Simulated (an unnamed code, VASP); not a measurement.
## GaBiH2 in VASP and in the unnamed code

The input INCAR:

```
SYSTEM = GaBiH2
ALGO = Fast
DIPOL = 0.5 0.5 0.388
EDIFF = 1E-7
ENCUT = 520
GGA = PE
IDIPOL = 3
ISIF = 2
ISMEAR = 0
IVDW = 12
LASPH = .True.
LCHARG = .False.
LDIPOL = .True.
LREAL = .False.
LWAVE = .False.
NBANDS = 40
NELM = 100
PREC = Accurate
SIGMA = 0.05
```

Contents of KPOINTS:

```
k-points
0
Gamma
  6 6 1
  0 0 0
```

The input POSCAR:

```
GaBiH2
1.0
    4.5372803973      0.0000000000      0.0000000000
   -2.2686401987      3.9294000882      0.0000000000
    0.0000000000      0.0000000000     25.8582420317
Ga Bi H
2 2 4
Direct
    0.3333333333      0.6666666667      0.2748435897
    1.1111111111      1.2222222222      0.5370083961
    0.6666666667      0.3333333333      0.2433009407
    0.7777777778      1.5555555556      0.5054657471
    0.3333333333      0.6666666667      0.3356423459
    0.6666666667      0.3333333333      0.1740257514
    1.1111111111      1.2222222222      0.5978071523
    0.7777777778      1.5555555556      0.4361905578
```

Input for the unnamed code:

```yaml
crystal:
  lattice:
    - [4.5372803973, 0.0, 0.0]
    - [-2.2686401987, 3.9294000882, 0.0]
    - [0.0, 0.0, 25.8582420317]
  atoms:
    - { symbol: Ga, position: [0.3333333333, 0.6666666667, 0.2748435897] }
    - { symbol: Bi, position: [0.6666666667, 0.3333333333, 0.2433009407] }
    - { symbol: H, position: [0.3333333333, 0.6666666667, 0.3356423459] }
    - { symbol: H, position: [0.6666666667, 0.3333333333, 0.1740257514] }
    - { symbol: Ga, position: [1.1111111111, 1.2222222222, 0.5370083961] }
    - { symbol: Bi, position: [0.7777777778, 1.5555555556, 0.5054657471] }
    - { symbol: H, position: [1.1111111111, 1.2222222222, 0.5978071523] }
    - { symbol: H, position: [0.7777777778, 1.5555555556, 0.4361905578] }
basis:
  ecutwfc: 420
kpoints:
  mp_grid: { grid: [6, 6, 1] }
hamiltonian:
  xc: pbe
  dispersion: d3bj
scf:
  occupations: { method: gaussian, width: 0.05 }
output:
  forces: true
  eigenvalues: true
efield:
  axis: 3
  dipole_correction: true
  ramp_width: 0.04
```

Alike in both runs: task single point; functional PBE; dispersion D3(BJ); k mesh 6 × 6 × 1; occupations gaussian, width 0.05 eV; no spin polarisation.

|  | VASP | unnamed code |
| --- | --- | --- |
| version | VASP 6.6.1 | unnamed code |
| potentials or method | VASP PAW PBE potentials, release 64 (Ga_d, Bi_d, H) | scalar-relativistic, plane waves, PAW |
| plane-wave cutoff (eV) | 520 | 420 |
| valence electrons in the cell | 60 | 60 |

The unnamed code gave:

| Property | Result |
| --- | --- |
| gap on the k mesh at the Fermi level (eV) | 0.08 |
| least direct gap on the mesh (eV) | 0.08 |
| rms of the force components (eV/Å) | 0.015 |

Question: Which values does VASP return?

Answer: gap on the k mesh at the Fermi level (eV): 0.08; least direct gap on the mesh (eV): 0.08; rms of the force components (eV/Å): 0.017.

The functional is the same, so the differences come from potentials, cutoffs and numerics.

Caveats: spin-orbit coupling is left out, which as a rule narrows the gap of such compounds by several tenths of an eV.

Time and hardware:

- unnamed code: 19 s of wall time on 1 thread of an Intel Xeon Platinum 8259CL (Skylake/Cascade Lake), started by `dft run input.yaml --threads 1 --pin off --max-ram 3072MiB --backend cpu --events-out ev --progress --plain --runs-dir out`.

Each run was timed once on a host shared with other jobs, which can slow it. A run may also have computed things that aren't shown. The unnamed code was a development build.
